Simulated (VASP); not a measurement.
Method: LDA (Ceperley-Alder, Perdew-Zunger), VASP's LDA PAW potentials (set 64) (plane waves; VASP).

A VASP calculation is set up with these files.

POSCAR:
```
Be2C
1
    0.0000000000     2.0561420079     2.0561420079
    2.0561420079     0.0000000000     2.0561420079
    2.0561420079     2.0561420079     0.0000000000
Be C
2 1
Direct
  0.2500000000   0.2500000000   0.2500000000
  0.7500000000   0.7500000000   0.7500000000
  0.0000000000   0.0000000000   0.0000000000
```

**INCAR**
```
LWAVE = .False.
ENCUT = 620   # plane-wave cut-off (eV)
SIGMA = 0.05   # width (eV)
LCHARG = .False.
LASPH = .True.   # aspherical one-centre terms
ISMEAR = 0   # Gaussian
NSW = 40   # most ionic steps
EDIFFG = -0.02
PSTRESS = 450   # kbar
NELM = 100
ISIF = 3   # ions, shape and volume
SYSTEM = Be2C
EDIFF = 1E-6   # SCF stop (eV)
IBRION = 2   # conjugate gradients
PREC = Accurate
LREAL = .False.   # projection in real space or not
ALGO = Normal   # blocked Davidson
```

### KPOINTS
```
kpoints
0
Gamma
  9 9 9
```

POTCAR, in this order: Be C (LDA.64 set). Program: vasp_std.

The run wrote:

### OSZICAR
```
       N       E                     dE             d eps       ncg     rms          rms(c)
DAV:   1     0.521361281337E+01    0.52136E+01   -0.46918E+03   560   0.106E+03
DAV:   2    -0.203599629412E+02   -0.25574E+02   -0.23335E+02   880   0.134E+02
DAV:   3    -0.206619895975E+02   -0.30203E+00   -0.30203E+00   688   0.170E+01
DAV:   4    -0.206627891467E+02   -0.79955E-03   -0.79955E-03   888   0.884E-01
DAV:   5    -0.206627893971E+02   -0.25035E-06   -0.25035E-06   688   0.990E-03    0.603E+00
DAV:   6    -0.193824453262E+02    0.12803E+01   -0.44699E+00   584   0.125E+01    0.249E+00
DAV:   7    -0.192737765110E+02    0.10867E+00   -0.23956E-01   792   0.358E+00    0.137E+00
DAV:   8    -0.192499088092E+02    0.23868E-01   -0.16825E-02   584   0.128E+00    0.129E-01
DAV:   9    -0.192499201093E+02   -0.11300E-04   -0.79037E-05   816   0.102E-01    0.917E-02
DAV:  10    -0.192499234088E+02   -0.32995E-05   -0.15384E-05   664   0.380E-02    0.345E-03
DAV:  11    -0.192499230459E+02    0.36290E-06   -0.13306E-06   440   0.731E-03
   1 F= -.14366872E+02 E0= -.14366872E+02  d E =-.143669E+02
       N       E                     dE             d eps       ncg     rms          rms(c)
DAV:   1    -0.189414027118E+02    0.30852E+00   -0.15847E+00   576   0.124E+01    0.135E+00
DAV:   2    -0.188926866528E+02    0.48716E-01   -0.16677E-01   568   0.290E+00    0.427E-01
DAV:   3    -0.188894323832E+02    0.32543E-02   -0.16010E-02   680   0.922E-01    0.112E-01
DAV:   4    -0.188890347880E+02    0.39760E-03   -0.30984E-04   616   0.155E-01    0.338E-02
DAV:   5    -0.188890049889E+02    0.29799E-04   -0.44154E-05   688   0.492E-02    0.952E-03
DAV:   6    -0.188890048951E+02    0.93744E-07   -0.60603E-07   424   0.932E-03
   2 F= -.14379656E+02 E0= -.14379656E+02  d E =-.127839E-01
       N       E                     dE             d eps       ncg     rms          rms(c)
DAV:   1    -0.190854739786E+02   -0.19647E+00   -0.30251E-01   576   0.525E+00    0.598E-01
DAV:   2    -0.190758867955E+02    0.95872E-02   -0.34044E-02   568   0.129E+00    0.182E-01
DAV:   3    -0.190752905447E+02    0.59625E-03   -0.29128E-03   712   0.392E-01    0.487E-02
DAV:   4    -0.190752073954E+02    0.83149E-04   -0.55901E-05   600   0.659E-02    0.139E-02
DAV:   5    -0.190752019097E+02    0.54857E-05   -0.85497E-06   616   0.210E-02    0.411E-03
DAV:   6    -0.190752018780E+02    0.31665E-07   -0.14338E-07   304   0.459E-03
   3 F= -.14403279E+02 E0= -.14403279E+02  d E =-.364070E-01
```

OUTCAR:
```
------------------------ aborting loop because EDIFF is reached ----------------------------------------
  FORCE on cell =-STRESS in cart. coord.  units (eV):
  Direction    XX          YY          ZZ          XY          YZ          ZX
  --------------------------------------------------------------------------------------
  Total        4.6646085      4.6646085      4.6646085      0.0000000      0.0000000     -0.0000000
  in kB      449.2955000    449.2955000    449.2955000      0.0000000      0.0000000     -0.0000000
  external PRESSURE =      -0.7045000 kB  Pullay stress =     450.0000000 kB
  volume of cell :       16.63
      direct lattice vectors                 reciprocal lattice vectors
    -0.000000000  2.026070587  2.026070587    -0.246783110  0.246783110  0.246783110
     2.026070587  0.000000000  2.026070587     0.246783110 -0.246783110  0.246783110
     2.026070587  2.026070587 -0.000000000     0.246783110  0.246783110 -0.246783110
  FREE ENERGIE OF THE ION-ELECTRON SYSTEM (eV)
  ---------------------------------------------------
  free  energy   TOTEN  =       -19.0752018780 eV

  energy  without entropy=      -19.0752018780  energy(sigma->0) =      -19.07520188
  enthalpy is  TOTEN    =       -14.4032792418 eV   P V=        4.6719226362

 reached required accuracy - stopping structural energy minimisation
```
(Selected blocks of OUTCAR.)

**CONTCAR**
```
Be2C
   1.00000000000000
    -0.0000000000000000    2.0260705870310916    2.0260705870310916
     2.0260705870310916    0.0000000000000000    2.0260705870310916
     2.0260705870310916    2.0260705870310916   -0.0000000000000000
  Be              C
     2     1
Direct
     0.2500000000000000    0.2500000000000000    0.2500000000000000
     0.7500000000000000    0.7500000000000000    0.7500000000000000
     0.0000000000000000    0.0000000000000000    0.0000000000000000
```

Energy and stress use the plane-wave basis of the starting cell.

The compound is Be2C in the antifluorite structure. This run relaxes it under an external pressure of 45 GPa. Symmetry was kept, so distortions that lower it aren't found.
